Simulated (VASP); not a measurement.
Output of a VASP run:

### OSZICAR
```
       N       E                     dE             d eps       ncg     rms          rms(c)
DAV:   1     0.939896042063E+02    0.93990E+02   -0.85174E+03  1630   0.117E+03
DAV:   2    -0.172807433410E+01   -0.95718E+02   -0.89275E+02  1869   0.240E+02
DAV:   3    -0.554932594928E+01   -0.38213E+01   -0.38086E+01  1749   0.520E+01
DAV:   4    -0.558052932412E+01   -0.31203E-01   -0.31199E-01  1799   0.522E+00
DAV:   5    -0.558099956901E+01   -0.47024E-03   -0.47024E-03  1729   0.645E-01    0.630E+00
DAV:   6    -0.540055365099E+01    0.18045E+00   -0.33187E-01  1661   0.791E+00    0.412E+00
DAV:   7    -0.539675256557E+01    0.38011E-02   -0.10360E-01  1579   0.258E+00    0.200E+00
DAV:   8    -0.539609116589E+01    0.66140E-03   -0.55042E-03  1619   0.928E-01    0.299E-01
DAV:   9    -0.539615168611E+01   -0.60520E-04   -0.69935E-04  1689   0.388E-01    0.434E-02
DAV:  10    -0.539621642654E+01   -0.64740E-04   -0.10032E-04  1564   0.102E-01    0.262E-02
DAV:  11    -0.539622302930E+01   -0.66028E-05   -0.67458E-06  1684   0.234E-02    0.370E-03
DAV:  12    -0.539622309571E+01   -0.66412E-07   -0.34897E-07  1784   0.770E-03
   1 F= -.53962231E+01 E0= -.53962231E+01  d E =-.163065E-11
```

**OUTCAR**
```
------------------------ aborting loop because EDIFF is reached ----------------------------------------
  FORCE on cell =-STRESS in cart. coord.  units (eV):
  Direction    XX          YY          ZZ          XY          YZ          ZX
  --------------------------------------------------------------------------------------
  Total        0.2738228      0.2738228      0.3963479      0.0000000      0.0000000      0.0000000
  in kB       10.2125560     10.2125560     14.7822775      0.0000000      0.0000000      0.0000000
  external PRESSURE =      11.7357965 kB  Pullay stress =       0.0000000 kB
  volume of cell :       42.96
      direct lattice vectors                 reciprocal lattice vectors
     0.000000000  2.798529669  2.742559076    -0.178665249  0.178665249  0.182311478
     2.798529669  0.000000000  2.742559076     0.178665249 -0.178665249  0.182311478
     2.798529669  2.798529669  0.000000000     0.178665249  0.178665249 -0.182311478
  FREE ENERGIE OF THE ION-ELECTRON SYSTEM (eV)
  ---------------------------------------------------
  free  energy   TOTEN  =        -5.3962230957 eV

  energy  without entropy=       -5.3962230957  energy(sigma->0) =       -5.39622310
```
(Selected blocks of OUTCAR.)

POSCAR:
```
AgCl
1
    0.0000000000     2.7985296693     2.7425590759
    2.7985296693     0.0000000000     2.7425590759
    2.7985296693     2.7985296693     0.0000000000
Ag Cl
1 1
Direct
  0.0000000000   0.0000000000   0.0000000000
  0.5000000000   0.5000000000   0.5000000000
```

**Question.** Reconstruct the remaining input files.

**Answer.** This is not unique; one that fits is the input of the run itself, PBE GGA, plane waves, VASP's PBE PAW potentials (set 64).

### INCAR
```
! general
SYSTEM =AgCl
PREC   =Accurate
ENCUT  =480   ! plane-wave cut-off (eV)
LREAL  =F   ! projection in real space or not
LASPH  =T   ! aspherical one-centre terms

! electronic loop
EDIFF  =1E-7   ! SCF stop (eV)
NELM   =100   ! most electronic steps
ALGO   =Normal   ! blocked Davidson
LMAXMIX=4   ! l cut-off of mixed one-centre charges

! smearing
ISMEAR =0   ! Gaussian
SIGMA  =0.05   ! width (eV)

! functional
GGA    =PE   ! PBE

! ions
ISIF   =2   ! forces and stress, cell fixed

! output
LWAVE  =F
LCHARG =F
```

File KPOINTS:
```
Automatic
0
gamma
8 8 8
```

POTCAR, in this order: Ag Cl (PBE.64 set). Program: vasp_std.

The compound is AgCl in the rock salt structure. This cell was strained or had an atom moved on purpose.
